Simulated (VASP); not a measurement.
# Hf2CO2 in VASP: a series of runs, part 2 of 2

VASP 6.6.1. The steps go on from the part before.

### Step 3. Single point, PBEsol+D3(BJ)

This run uses another cell than the first one, of 33.99 Å³/atom, 0.571 times its volume.

Contents of INCAR:

```
SYSTEM = Hf2CO2
  PREC = Accurate
  ENCUT = 520
  EDIFF = 1E-7
  ISMEAR = 0
  SIGMA = 0.03
  LREAL = .False.
  LASPH = .True.
  NELM = 100
  ALGO = Fast
  ISIF = 2
  LWAVE = .False.
  LCHARG = .False.
  LDIPOL = .True.
  IDIPOL = 3
  DIPOL = 0.5 0.5 0.500
  GGA = PS
  IVDW = 12
  NBANDS = 26
```

Contents of KPOINTS:

```
regular mesh
0
Gamma
  12 12 1
  0 0 0
```

Contents of POSCAR:

```
Hf2CO2
1.0
    3.2500000000      0.0000000000      0.0000000000
   -1.6250000000      2.8145825623      0.0000000000
    0.0000000000      0.0000000000     18.5800000000
O Hf C
2 2 1
Direct
    0.6666670000      0.3333330000      0.3767491927
    0.3333330000      0.6666670000      0.6232508073
    0.3333330000      0.6666670000      0.4321851453
    0.6666670000      0.3333330000      0.5678148547
    0.0000000000      0.0000000000      0.5000000000
```

Potentials or basis: VASP PAW PBE potentials, release 64 (O, Hf_pv, C).

The run is started by

```sh
> cat potpaw_PBE.64/O/POTCAR potpaw_PBE.64/Hf_pv/POTCAR potpaw_PBE.64/C/POTCAR > POTCAR
> mpirun -np 1 vasp_std > vasp.out
```

OUTCAR:

```text
SYSTEM = Hf2CO2
   PREC = Accurate
   ENCUT = 520
   EDIFF = 1E-7
   ISMEAR = 0
   LREAL = .False.
   LASPH = .True.
   NELM = 100
   ISIF = 2
   GGA = PS
   IVDW = 12
 IVDW          = 12

 ion  position               nearest neighbor table
   1  0.667  0.333  0.377-   3 2.14   3 2.14   3 2.14
   2  0.333  0.667  0.623-   4 2.14   4 2.14   4 2.14
   3  0.333  0.667  0.432-   1 2.14   1 2.14   1 2.14   5 2.26   5 2.26   5 2.26   4 3.14   4 3.14
                             4 3.14
   4  0.667  0.333  0.568-   2 2.14   2 2.14   2 2.14   5 2.26   5 2.26   5 2.26   3 3.14   3 3.14
                             3 3.14
   5  0.000  0.000  0.500-   3 2.26   4 2.26   4 2.26   3 2.26   4 2.26   3 2.26

  LATTYP: Found a hexagonal cell.
 ALAT       =     3.2500000000
 C/A-ratio  =     5.7169230769

  Lattice vectors:

 A1 = (   3.2500000000,   0.0000000000,   0.0000000000)
 A2 = (  -1.6250000000,   2.8145825623,   0.0000000000)
 A3 = (   0.0000000000,   0.0000000000,  18.5800000000)

Analysis of symmetry for initial positions (statically):
=====================================================================
 Subroutine PRICEL returns:
 Original cell was already a primitive cell.

 Routine SETGRP: Setting up the symmetry group for a
 hexagonal supercell.

 Subroutine GETGRP returns: Found 12 space group operations
 (whereof 12 operations were pure point group operations)
 out of a pool of 24 trial point group operations.

The static configuration has the point symmetry D_3d.

Analysis of symmetry for dynamics (positions and initial velocities):
=====================================================================
 Subroutine PRICEL returns:
 Original cell was already a primitive cell.

 Routine SETGRP: Setting up the symmetry group for a
 hexagonal supercell.

 Subroutine GETGRP returns: Found 12 space group operations
 (whereof 12 operations were pure point group operations)
 out of a pool of 24 trial point group operations.

The dynamic configuration has the point symmetry D_3d.

[... 124 lines left out ...]
   LHFCALC =     F    Hartree Fock is set to
   AEXX    =    0.0000 exact exchange contribution
   IVDW    =    12    specifies the selected vdW correction
   LEPSILON=     F    determine dielectric tensor
   LRPA    =     F    only Hartree local field effects (RPA)
 non-spin polarized calculation
 RMM-DIIS sequential band-by-band and
 Gauss-broadening in eV      SIGMA  =   0.03
  energy-cutoff  :      520.00
  volume of cell :      169.96
 maximum number of plane-waves:      4622
   NGX = 13   NGY = 13   NGZ = 69

 number of electron      36.0000008 magnetization

 dipolmoment           0.000000      0.000000     -0.000000 electrons x Angstroem

 Free energy of the ion-electron system (eV)
  ---------------------------------------------------
  ext. energy  EPLUGINS =         0.00000000
  ---------------------------------------------------
  free energy    TOTEN  =       -52.54123128 eV

  energy without entropy =      -52.54123128  energy(sigma->0) =      -52.54123128

 E-fermi :  -2.7688     XC(G=0):  -4.7477

 val. band max:       -2.9233190770   @ k =   0.0000   0.0000   0.0000
 cond. band min:      -1.8569102466   @ k =   0.5000  -0.0000   0.0000
 fundamental gap:      1.0664088304
 Fermi energy:        -2.7688133347

 k-point     1 :       0.0000    0.0000    0.0000
  band No.  band energies     occupation
      1     -32.9799      2.00000
      2     -32.4878      2.00000
      3     -32.3495      2.00000
      4     -32.3495      2.00000
      5     -32.2883      2.00000
      6     -32.2883      2.00000
[... 540 lines left out ...]
     25       5.3661      0.00000
     26       5.3662      0.00000

------------------------ aborting loop because EDIFF is reached ----------------------------------------

 vacuum level on the upper side and lower side of the slab       (xc-potential included)        -0.120        -0.120

 Edisp (eV)   -0.83448

 E8    (eV) :    -0.5892

  FORCE on cell =-STRESS in cart. coord.  units (eV):
  Direction    XX          YY          ZZ          XY          YZ          ZX
  --------------------------------------------------------------------------------------
  -------------------------------------------------------------------------------------
  Total      -2.47265    -2.47265     2.84493    -0.00000     0.00000     0.00000
  in kB     -23.30936   -23.30936    26.81882    -0.00000     0.00000     0.00000
  external pressure =       -6.60 kB  Pullay stress =        0.00 kB

 VOLUME and BASIS-vectors are now :
 -----------------------------------------------------------------------------
  energy-cutoff  :      520.00
  volume of cell :      169.96
      direct lattice vectors                 reciprocal lattice vectors
     3.250000000  0.000000000  0.000000000     0.307692308  0.177646237  0.000000000
    -1.625000000  2.814582562  0.000000000     0.000000000  0.355292473  0.000000000
     0.000000000  0.000000000 18.580000000     0.000000000  0.000000000  0.053821313

 POSITION                                       TOTAL-FORCE (eV/Angst)
 -----------------------------------------------------------------------------------
      1.62500      0.93819      7.00000         0.000000     -0.000000      1.525917
     -0.00000      1.87639     11.58000        -0.000000      0.000000     -1.525917
     -0.00000      1.87639      8.03000        -0.000000      0.000000     -3.931077
      1.62500      0.93819     10.55000        -0.000000     -0.000000      3.931077
      0.00000      0.00000      9.29000        -0.000000      0.000000     -0.000000
 -----------------------------------------------------------------------------------
    total drift:                                0.000000     -0.000000      0.000000

  FREE ENERGIE OF THE ION-ELECTRON SYSTEM (eV)
  ---------------------------------------------------
  free  energy   TOTEN  =       -53.3757076818 eV

  energy  without entropy=      -53.3757076818  energy(sigma->0) =      -53.37570768

 vacuum level on the upper side and lower side of the slab         3.846         3.846
```

It took 3.2 min on 1 thread of Intel Xeon Platinum 8488C (Sapphire Rapids), shared host; peak memory 0.34 GiB.

What came out:

| Property | Result |
| --- | --- |
| Free energy | -53.3757 eV |
| Largest force | 3.931 eV/Å |
| Band gap on the k mesh | 1.07 eV, indirect (least direct gap 1.89 eV) |
| Dispersion energy per atom | -0.167 eV |

Forces on the atoms (eV/Å):
```
O    0.000  0.000  1.526
O    0.000  0.000 -1.526
Hf   0.000  0.000 -3.931
Hf   0.000  0.000  3.931
C    0.000  0.000  0.000
```

Levels at points of the mesh, in eV from the valence-band top:
```tsv
k point	band 14	band 15	band 16	band 17	band 18	band 19	band 20	band 21	band 22	band 23
(0.00, 0.00, 0.00)	-3.31	-3.04	-0.69	0.00	0.00	2.40	2.40	3.12	4.96	4.96
(0.50, 0.00, 0.00)	-2.85	-2.78	-2.43	-0.96	-0.82	1.07	4.66	5.60	5.70	5.91
```

Caveat: the PAW data sets were made with another functional, which shifts forces and pressure a little; spin-orbit coupling is left out, which moves the levels of the heavy elements.
